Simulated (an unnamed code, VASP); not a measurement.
# GeS2 (1T-GeS2 monolayer): VASP beside the unnamed code

Wanted: the spread between two codes on one cell, functional and k mesh. Of the first pair: The structure shown is the start of the unnamed-code relaxation below; VASP solves that cell, so the two are compared at the walk's first step.

Method: plane waves, with VASP 6.6.1 beside it; PBE, in the unnamed code.

### Step 1. Starting point

The cell holds 3 atoms: 2 S and 1 Ge. Cell: a = 3.450 Å, b = 3.450 Å, c = 27.378 Å, α = 90.0°, β = 90.0°, γ = 120.0°. Vacuum lies along c. The height across the vacuum is the one that the program set for its solve, not the one typed.

Structure file:

```cif
data_structure
_symmetry_space_group_name_H-M 'P 1'
_symmetry_Int_Tables_number 1
_cell_length_a 3.4500
_cell_length_b 3.4500
_cell_length_c 27.3777
_cell_angle_alpha 90.000
_cell_angle_beta 90.000
_cell_angle_gamma 120.000
_cell_volume 282.21
loop_
_atom_site_label
_atom_site_type_symbol
_atom_site_fract_x
_atom_site_fract_y
_atom_site_fract_z
_atom_site_occupancy
S1 S 0.66667 0.33333 0.32873 1
S2 S 0.33333 0.66667 0.39407 1
Ge3 Ge 0.00000 0.00000 0.36140 1
```

### Step 2. The unnamed code: relaxation, PBE

The unnamed code runs on its default PAW (the set named soft_2) files.

The two programs are compared at the cell with which this relaxation starts, whose forces are those of its first step.

The input, input.yaml:

```yaml
crystal:
  lattice:
    - [3.45, 0.0, 0.0]
    - [-1.725, 2.9877876431, 0.0]
    - [0.0, 0.0, 19.7888543835]
  atoms:
    - { symbol: S, position: [0.6666666667, 0.3333333333, 0.4548014668] }
    - { symbol: Ge, position: [0.0, 0.0, 0.5] }
    - { symbol: S, position: [0.3333333333, 0.6666666667, 0.5451985332] }
  periodic: [true, true, false]
kpoints:
  mp_grid: { grid: [9, 9, 1] }
hamiltonian:
  xc: pbe
scf:
  occupations: { method: fermi_dirac, width: 0.05 }
relax:
  f_tol: 0.01
  max_steps: 90
  cell: {}
```

Started as:

```
$ dft run input.yaml --threads 4 --pin off --max-ram 8192MiB --backend cpu --events-out ev --progress --plain --runs-dir out
```

Numbers of over 12 decimals in the logs are rounded to 6 here.

Output:

```text
Warning: crystal.periodic: the lattice vector that does not repeat stood 0.000° off the slab's normal, 19.789 Å along it as the deck builds it. The run solves the slab on a vector along the normal, 27.378 Å long, with every atom where it was (on the deck's vector they left 18.00 Å outside them, and the widest stretch free of ions among them is 0.89 Å). A fractional position that the run reports is one of the run's ce [...]
crystal.periodic: the lattice vector that does not repeat stood 0.000° off the slab's normal, 19.789 Å along it as the deck builds it. The run solves the slab on a vector along the normal, 27.378 Å long, with every atom where it was (on the deck's vector they left 18.00 Å outside them, and the widest stretch free of ions among them is 0.89 Å). A fractional position that the run reports is one of the run's cell, which [...]
Engine: dft, x86_64-unknown-linux-gnu
Pseudopotentials: kind: paw
Pseudopotential: S, paw, valence charge 6, recommended cutoff 420 eV (normal), S.paw
Pseudopotential: Ge, paw, valence charge 14, recommended cutoff 420 eV (normal), Ge.paw
Functional definition: PBE
  parameter kappa = 0.804
  parameter beta = 0.066725
  exchange = pbe_x(kappa = kappa, mu = beta*pi^2/3)
  correlation = pbe_c(beta = beta)
Crystal: 3 atoms, lattice volume = 282.206 Å³
Basis set: ecut = 420 eV, 5455 PW (Γ), exchange–correlation on 48×48×384 points (8 copies of the dense FFT grid, shifted against one another)
Bands: 17, of which v1, the nominal top of the filled ones, is band 13 counted from 1 (12 counted from 0)
Symmetry: 12 space group operations
Space group: P-3m1 (ITA 164), of the structure as read, at distance tolerance 6.6e-5 Å
k-points: 12 of 81
Non-local potential: S, projectors of the file, l = 0: 2, l = 1: 2, l = 2: 2
Non-local potential: Ge, projectors of the file, l = 0: 2, l = 1: 2, l = 2: 3, l = 3: 1
PAW form: soft (Blöchl's): semilocal exchange-correlation on the pseudo side does not see the compensation charge
PAW one-centre angular grid: S, 110 points (default); XC on 64 Gauss nodes
PAW one-centre angular grid: Ge, 590 points (default); XC on 64 Gauss nodes
Initial density: superposition of atomic densities (neutral atoms: chi_scale 0, normalization atom), corrected by the library's trained network
Initial wavefunctions: pseudopotential atomic-orbital guess
Functional: x = pbe(κ = 0.804, μ = 0.219515), c = pbe(β = 0.066725)
SCF iter   1: F=—  HF=-6096.414137 eV  |F-HF|=—  |Δ(HF+E_count)|=         —  Δρ=2.38e-3  dr2=1.16e-2  ethr=1.77e-3  ⟨swp⟩=13.5  Hψ=1924  notcnv=0
preconditioner: auto → none  [insulator: Δε(μ)=1.272 eV  Ē_g=11.552 eV  σ=0.050 eV  W_gap=1.00  n_scr=14 (ndim 8)  ℏωp=8.8 eV  f_vac=0.790  D(μ)=0.00/eV (n_scr^D=0)  ε∞_Penn≈1.6]
SCF iter   2: F=—  HF=-6096.409782 eV  |F-HF|=—  |Δ(HF+E_count)|=   4.36e-3  Δρ=8.49e-4  dr2=1.43e-3  ethr=4.46e-5  ⟨swp⟩=3.8  Hψ=611  notcnv=0
[...]
Crystal: 3 atoms, lattice volume = 280.029 Å³
Basis set: ecut = 420 eV, 5431 PW (Γ), exchange–correlation on 48×48×384 points (8 copies of the dense FFT grid, shifted against one another)
iter 1 solved again at ethr=3.36e-5 eV; its pass at ethr=3.10e-3 eV (dr2=8.74e-3 eV) is discarded
SCF iter   1: F=—  HF=-6099.711499 eV  |F-HF|=—  |Δ(HF+E_count)|=         —  Δρ=1.91e-3  dr2=9.48e-3  ethr=3.36e-5  ⟨swp⟩=3.0  Hψ=1808  notcnv=0
preconditioner: auto → none  [insulator: Δε(μ)=0.817 eV  Ē_g=10.220 eV  σ=0.050 eV  W_gap=1.00  n_scr=14 (ndim 8)  ℏωp=8.9 eV  f_vac=0.759  D(μ)=0.00/eV (n_scr^D=0)  ε∞_Penn≈1.8]
SCF iter   2: F=—  HF=-6099.708262 eV  |F-HF|=—  |Δ(HF+E_count)|=   3.24e-3  Δρ=7.21e-4  dr2=1.15e-3  ethr=3.36e-5  ⟨swp⟩=2.2  Hψ=302  notcnv=0
SCF iter   3: F=—  HF=-6099.707915 eV  |F-HF|=—  |Δ(HF+E_count)|=   3.46e-4  Δρ=1.50e-4  dr2=1.11e-4  ethr=4.41e-6  ⟨swp⟩=3.0  Hψ=347  notcnv=0
SCF iter   4: F=—  HF=-6099.707819 eV  |F-HF|=—  |Δ(HF+E_count)|=   9.63e-5  Δρ=6.89e-5  dr2=2.20e-5  ethr=4.26e-7  ⟨swp⟩=2.8  Hψ=327  notcnv=0
SCF iter   5: F=—  HF=-6099.707816 eV  |F-HF|=—  |Δ(HF+E_count)|=   2.91e-6  Δρ=2.53e-5  dr2=1.36e-6  ethr=8.46e-8  ⟨swp⟩=2.7  Hψ=332  notcnv=0
SCF iter   6: F=-6099.707816 eV  HF=-6099.707816 eV  |F-HF|=1.39e-8  |Δ(HF+E_count)|=   8.54e-8  Δρ=6.08e-6  dr2=6.19e-8  ethr=1.15e-9  ⟨swp⟩=7.0  Hψ=975  notcnv=0
SCF 5 converged in 6 iterations: F = -6099.707816 eV  dr2 = 6.19e-8
relax step   5: F+E_penalty+E_count = -6099.70781610 eV  Δ(F+E_penalty+E_count) = -3.709e-2 eV  max|allowed force component| = 9.421e-2 eV/Å  Δτ_max = 0.0563 Å  P = +0.409 N/m  Ω = 280.029 Å³  energy of the carried Pulay correction = +8.550e-5 eV  fix = [c, alpha, beta]  reactions: c +0.000 N/m  (6 SCF iters, dr2 threshold 3.00e-7 eV, accepted)
[...]
relax step   6: F+E_penalty+E_count = -6099.70880161 eV  Δ(F+E_penalty+E_count) = -9.855e-4 eV  max|allowed force component| = 1.915e-2 eV/Å  Δτ_max = 0.0059 Å  P = -0.122 N/m  Ω = 281.959 Å³  energy of the carried Pulay correction = +9.660e-6 eV  fix = [c, alpha, beta]  reactions: c -0.000 N/m  (5 SCF iters, dr2 threshold 3.00e-7 eV, accepted)
[...]
relax step   7: F+E_penalty+E_count = -6099.70890447 eV  Δ(F+E_penalty+E_count) = -1.029e-4 eV  max|allowed force component| = 3.541e-5 eV/Å  Δτ_max = 0.0008 Å  P = -0.003 N/m  Ω = 281.475 Å³  energy of the carried Pulay correction = +2.861e-5 eV  fix = [c, alpha, beta]  reactions: c -0.000 N/m  (5 SCF iters, dr2 threshold 2.66e-8 eV, accepted)
[...]
relax step   8: F+E_penalty+E_count = -6099.70888761 eV  Δ(F+E_penalty+E_count) = +1.686e-5 eV  max|allowed force component| = 3.781e-5 eV/Å  Δτ_max = 0.0000 Å  P = -0.009 N/m  Ω = 281.475 Å³  fix = [c, alpha, beta]  reactions: c -0.000 N/m  stress off target by 9.05e-3 N/m on what of the cell is left free  SCF on the basis re-selected at this cell (its energy is not comparable with the rows above)  (7 SCF iters)
basis re-selected at this cell: Δ(F+E_penalty+E_count) = +1.686e-5 eV, ΔP = -0.006 N/m vs the last step (what re-selecting the basis moved, of the pressure what is left beyond the Pulay correction that the steps carried, after the strain that the cell walked since its last selection, with what the two solves' SCF thresholds leave and, on support functions, any second-order correction that the steps lacked; it is no m [...]
SCF converged after 7 iterations
Free energy (F): -6099.708888 eV
Harris-Foulkes:  -6099.708888 eV  (|F-HF|=2.55e-11)
Internal energy: -6099.708844 eV  (E = F + TS)
E sigma→0 (E₀):  -6099.708866 eV
Entropy (-TS):   -0.000043 eV (-0.014 meV/atom)
Fermi energy:    -6.056978 eV
--- Per-component energies (eV) ---
  E_band       = -497.059769
  E_kinetic    = 323.765365
  E_local      = -35983.676132  (includes V_loc(G=0)·N_el)
  E_nonlocal   = 478.326636
  E_hartree    = 17624.953879
  E_xc         = -268.480483
  E_vxc        = -237.914951  (∫ρ·V_xc dr)
  E_paw        = -3223.300641  (= ΣΔE_a)
  E_vpaw       = -327.468869  (= ΣTr[D̂ρ^β])
  E_aug_tail   = 0.000316  (compensation charges beyond the density's cutoff)
  E_ewald      = 14948.702217
  E_smearing   = -0.000043  (= −TS)
  E_closure    = 0.000000  (closes the sum)
  Σ components = -6099.708888   (vs F -6099.708888, Δ=0.00e0)
--- Forces (eV/Å), atoms counted from 1 ---
  atom   1  S     -0.00000000    -0.00000000    -0.00003781
  atom   2  Ge     0.00000000     0.00000000     0.00000000
  atom   3  S      0.00000000     0.00000000     0.00003781
  max |Σ_I F_I| component: 1.85e-17 eV/Å
--- 2D stress c σ (N/m, compression-positive) ---
       -0.009048       0.000000      -0.000000
       -0.000000      -0.009048      -0.000000
       -0.000000      -0.000000      -0.000000
  P = ½ c Tr σ = -0.0090 N/m
--- Relaxed structure (7 steps of the walk, 7 accepted, 1 SCFs on fresh bases) ---
  F+E_penalty+E_count = -6099.70888761 eV   max|allowed force component| = 3.781e-5 eV/Å   (the final SCF, on the basis selected at the relaxed cell)
  cell:  # Å, volume = 281.4753 Å³
    - [3.445532, 0, 0]
    - [-1.722766, 2.983918, 0]
    - [0, 0, 27.377709]
  atoms:
    - { symbol: S, position: [0.666667, 0.333333, 0.310403] }
    - { symbol: Ge, position: [0, 0, 0.361405] }
    - { symbol: S, position: [0.333333, 0.666667, 0.412406] }
```

The job ended after 8.5 s (4 threads of Intel Xeon Platinum 8488C (Sapphire Rapids), shared host; peak memory 0.62 GiB).

The column dr2 measures how far the density is from self-consistency, as an energy; F and HF (Harris–Foulkes) agree once it is small.

### Step 3. VASP: single point, PBE, start cell, pair 1

The same cell, functional, mesh and smearing now go to VASP, with its own data sets.

Lines of VASP's logs that name or quote its potential files are left out.

The input, INCAR:

```
SYSTEM = GeS2
PREC = Accurate
ENCUT = 410
EDIFF = 1E-06
NELM = 120
ISMEAR = -1
SIGMA = 0.05
LREAL = .FALSE.
ALGO = Normal
GGA = PE
NBANDS = 19
LORBIT = 11
LWAVE = .FALSE.
LCHARG = .FALSE.
ISIF = 2
LDIPOL = .TRUE.
IDIPOL = 3
DIPOL = 0.5 0.5 0.361
LVHAR = .TRUE.
LASPH = .TRUE.
GGA_COMPAT = .FALSE.
EFERMI = MIDGAP
NELMDL = -8
```

The input, POSCAR:

```
GeS2
1.0
    3.4500000000      0.0000000000      0.0000000000
   -1.7250000000      2.9877880000      0.0000000000
    0.0000000000      0.0000000000     27.3777090000
S Ge
2 1
Direct
    0.6666666109      0.3333332218      0.3287345921
    0.3333332218      0.6666664435      0.3940743910
    0.0000000000      0.0000000000      0.3614044915
```

The input, KPOINTS:

```
Automatic mesh
0
Gamma
9 9 1
0 0 0
```

The projector-augmented-wave data sets are S and Ge_d (PBE family, release 64).

Started as:

```
$ mpirun -np 1 vasp_std
```

Output:

```text
[banner, memory and clock lines left out]
running    1 mpi-ranks, on    1 nodes
 distrk:  each k-point on    1 cores,    1 groups
 distr:  one band on    1 cores,    1 groups

 POSCAR found type information on POSCAR S Ge
 POSCAR found :  2 types and       3 ions
 LDA part: xc-table for (Slater+PW92), standard interpolation
 POSCAR, INCAR and KPOINTS ok, starting setup
 FFT: planning ... GRIDC
 FFT: planning ... GRID_SOFT
 FFT: planning ... GRID
 WAVECAR not read
 entering main loop
       N       E                     dE             d eps       ncg     rms          rms(c)
DAV:   1     0.202574722161E+03    0.20257E+03   -0.10566E+04   507   0.114E+03
DAV:   2     0.160299833260E+02   -0.18654E+03   -0.18159E+03   620   0.252E+02
DAV:   3    -0.988746854605E+01   -0.25917E+02   -0.25858E+02   686   0.114E+02
DAV:   4    -0.106311108908E+02   -0.74364E+00   -0.74317E+00   685   0.237E+01
DAV:   5    -0.106452641194E+02   -0.14153E-01   -0.14150E-01   700   0.285E+00
DAV:   6    -0.106457410382E+02   -0.47692E-03   -0.47691E-03   701   0.437E-01
DAV:   7    -0.106457606227E+02   -0.19585E-04   -0.19585E-04   748   0.794E-02
DAV:   8    -0.106457615232E+02   -0.90045E-06   -0.90039E-06   693   0.160E-02    0.164E+01
DAV:   9    -0.101472777591E+02    0.49848E+00   -0.84867E-01   676   0.103E+01    0.107E+01
DAV:  10    -0.100844017679E+02    0.62876E-01   -0.77167E-01   620   0.585E+00    0.112E+00
DAV:  11    -0.100554249006E+02    0.28977E-01   -0.17650E-01   602   0.438E+00    0.736E-01
DAV:  12    -0.100561303046E+02   -0.70540E-03   -0.73102E-03   564   0.577E-01    0.547E-01
DAV:  13    -0.100561580277E+02   -0.27723E-04   -0.17682E-03   706   0.819E-01    0.527E-01
DAV:  14    -0.100560614216E+02    0.96606E-04   -0.51849E-04   650   0.256E-01    0.432E-01
[...]
DAV:  19    -0.100561339111E+02   -0.17928E-04   -0.95194E-06   647   0.228E-02    0.177E-02
DAV:  20    -0.100561729587E+02   -0.39048E-04   -0.10563E-06   498   0.450E-03    0.148E-02
DAV:  21    -0.100561932444E+02   -0.20286E-04   -0.12264E-06   523   0.409E-03    0.986E-03
DAV:  22    -0.100562046784E+02   -0.11434E-04   -0.39152E-07   516   0.432E-03    0.619E-03
DAV:  23    -0.100562105108E+02   -0.58324E-05   -0.22951E-07   513   0.445E-03    0.199E-03
DAV:  24    -0.100562128681E+02   -0.23573E-05   -0.60272E-08   502   0.145E-03    0.725E-04
DAV:  25    -0.100562142805E+02   -0.14124E-05   -0.37187E-08   499   0.108E-03    0.284E-04
DAV:  26    -0.100562148345E+02   -0.55397E-06   -0.12096E-08   475   0.637E-04
   1 F= -.10056215E+02 E0= -.10056215E+02  d E =-.274973E-06
```

(Continued in part 2 of 2.)

[Lines on the potential files, build, host, timing and source positions are cut from VASP's logs without a mark.]

[Logs are printed without paths, hosts, clocks, repeated set-up lines and the standing remarks that a program may print on its own settings, such as how far it seeks lower states.]

[Hosts, paths, dates, database ids (printed as entryN), source tags and the programs' standing remarks are cut or masked in the printed files.]

[VASP runs that did not converge can be left out without a line of their own.]
